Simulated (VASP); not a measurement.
Output of a VASP run:

### OSZICAR
```
       N       E                     dE             d eps       ncg     rms          rms(c)
DAV:   1     0.532836194460E+02    0.53284E+02   -0.88795E+03   848   0.134E+03
DAV:   2    -0.187524705227E+02   -0.72036E+02   -0.66351E+02  1084   0.251E+02
DAV:   3    -0.217044838034E+02   -0.29520E+01   -0.29306E+01  1116   0.462E+01
DAV:   4    -0.217909957828E+02   -0.86512E-01   -0.86471E-01  1064   0.723E+00
DAV:   5    -0.217926487442E+02   -0.16530E-02   -0.16529E-02  1072   0.839E-01    0.367E+01
DAV:   6    -0.182500818820E+02    0.35426E+01   -0.17286E+01   988   0.318E+01    0.366E+01
DAV:   7    -0.181255508013E+02    0.12453E+00   -0.12285E+00  1028   0.852E+00    0.264E+01
DAV:   8    -0.181236483271E+02    0.19025E-02   -0.22440E-01  1056   0.453E+00    0.860E+00
DAV:   9    -0.181149642215E+02    0.86841E-02   -0.37903E-02  1028   0.162E+00    0.738E-01
DAV:  10    -0.181150469253E+02   -0.82704E-04   -0.77477E-04  1032   0.279E-01    0.624E-01
DAV:  11    -0.181151891937E+02   -0.14227E-03   -0.78151E-04   928   0.320E-01    0.916E-02
DAV:  12    -0.181151866883E+02    0.25054E-05   -0.67262E-05   976   0.792E-02    0.111E-01
DAV:  13    -0.181151859638E+02    0.72452E-06   -0.49274E-06  1160   0.195E-02    0.323E-02
DAV:  14    -0.181151856805E+02    0.28329E-06   -0.59614E-07   980   0.782E-03    0.143E-02
DAV:  15    -0.181151853846E+02    0.29591E-06   -0.30906E-07   932   0.609E-03    0.538E-04
DAV:  16    -0.181151853643E+02    0.20251E-07   -0.46618E-09   444   0.776E-04
   1 F= -.18769942E+02 E0= -.18769892E+02  d E =-.996552E-04
```

### OUTCAR
```
------------------------ aborting loop because EDIFF is reached ----------------------------------------
  Edisp (eV):   -0.65476
  FORCE on cell =-STRESS in cart. coord.  units (eV):
  Direction    XX          YY          ZZ          XY          YZ          ZX
  --------------------------------------------------------------------------------------
  Total       1.97321     1.97321     1.97321    -0.00000     0.00000     0.00000
  in kB     116.66189   116.66189   116.66189    -0.00000     0.00000     0.00000
  external pressure =      116.66 kB  Pullay stress =        0.00 kB
  volume of cell :       27.10
      direct lattice vectors                 reciprocal lattice vectors
     0.000000000  2.384010820  2.384010820    -0.209730592  0.209730592  0.209730592
     2.384010820  0.000000000  2.384010820     0.209730592 -0.209730592  0.209730592
     2.384010820  2.384010820  0.000000000     0.209730592  0.209730592 -0.209730592
 POSITION                                       TOTAL-FORCE (eV/Angst)
 -----------------------------------------------------------------------------------
      0.00000      0.00000      0.00000         0.000000     -0.000000      0.000000
      2.38401      2.38401      2.38401        -0.000000      0.000000     -0.000000
 -----------------------------------------------------------------------------------
    total drift:                                0.000000      0.000000      0.000000
  FREE ENERGIE OF THE ION-ELECTRON SYSTEM (eV)
  ---------------------------------------------------
  free  energy   TOTEN  =       -18.7699415916 eV

  energy  without entropy=      -18.7698419364  energy(sigma->0) =      -18.76989176
```
(Selected blocks of OUTCAR.)

File POSCAR:
```
YN
1
    0.0000000000     2.3840108197     2.3840108197
    2.3840108197     0.0000000000     2.3840108197
    2.3840108197     2.3840108197     0.0000000000
Y N
1 1
Direct
  0.0000000000   0.0000000000   0.0000000000
  0.5000000000   0.5000000000   0.5000000000
```

Q: Reconstruct the remaining input files.

A: This is not unique; one that fits is the input of the run itself, PBE GGA with D4 dispersion, plane waves, VASP's PBE PAW potentials (set 64).

**INCAR**
```
LWAVE = F
ISIF = 2   ! forces and stress, cell fixed
EDIFF = 1E-7
GGA = PE   ! PBE
NELM = 100   ! most electronic steps
SIGMA = 0.05   ! width (eV)
LASPH = T   ! aspherical one-centre terms
ALGO = Normal   ! blocked Davidson
LMAXMIX = 4
LREAL = F
ENCUT = 520   ! plane-wave cut-off (eV)
PREC = Accurate
ISMEAR = 0
IVDW = 13
SYSTEM = YN
LCHARG = F
```

**KPOINTS**
```
Automatic
0
Gamma
  9 9 9
```

POTCAR, in this order: Y_sv N (PBE.64 set). Program: vasp_std.

The compound is YN in the rock salt structure. This cell is one point of a volume scan, at 0.94 of the reference volume.
